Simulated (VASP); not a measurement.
These are PBEsol GGA, VASP's PBE PAW potentials (set 64) (plane waves; VASP 6.6.1) values and carry that method's errors.

Input for VASP

### POSCAR
```
Sr
1
    0.0000000000     2.7186711752     2.7186711752
    2.7186711752    -0.0000000000     2.7186711752
    2.7186711752     2.7186711752    -0.0000000000
Sr
1
Direct
  0.0000000000   0.0000000000   0.0000000000
```

KPOINTS:
```
kpoints
0
gamma
 8 8 8
```

INCAR:
```
ALGO = Normal
EDIFF = 1E-6
EDIFFG = -0.02
ENCUT = 500
GGA = PS
IBRION = 2
ISIF = 3
ISMEAR = 0
LASPH = .True.
LCHARG = .False.
LMAXMIX = 4
LREAL = .False.
LWAVE = .False.
NELM = 100
NSW = 40
PREC = Accurate
PSTRESS = 50
SIGMA = 0.05
SYSTEM = Sr
```

POTCAR, in this order: Sr_sv (PBE.64 set). Program: vasp_std.

Problem. What does the run give for the energy per atom (σ→0)?

Solution. 
* **energy per atom (σ→0)**: -1.698 eV/atom

OSZICAR:
```
...
DAV:   4    -0.171323273005E+01   -0.49426E-01   -0.49394E-01   725   0.470E+00
DAV:   5    -0.171369683277E+01   -0.46410E-03   -0.46402E-03   726   0.397E-01    0.143E+01
DAV:   6    -0.170351352806E+01    0.10183E-01   -0.59990E-03   884   0.865E-01    0.836E+00
DAV:   7    -0.169756395693E+01    0.59496E-02   -0.13114E-02   868   0.117E+00    0.161E-01
DAV:   8    -0.169763943170E+01   -0.75475E-04   -0.24036E-04   639   0.135E-01    0.500E-02
DAV:   9    -0.169765569810E+01   -0.16266E-04   -0.32495E-05   811   0.394E-02    0.174E-02
DAV:  10    -0.169765597016E+01   -0.27207E-06   -0.58855E-06   610   0.233E-02
   1 F= -.44347714E+00 E0= -.44342972E+00  d E =-.443477E+00
```

The crystal is elemental Sr in the fcc structure. It was relaxed first under an external pressure of 5 GPa. With PSTRESS set, F and E0 in the last line of OSZICAR include the pressure–volume term, so they are enthalpies; the energy of -1.698 eV/atom leaves it out.
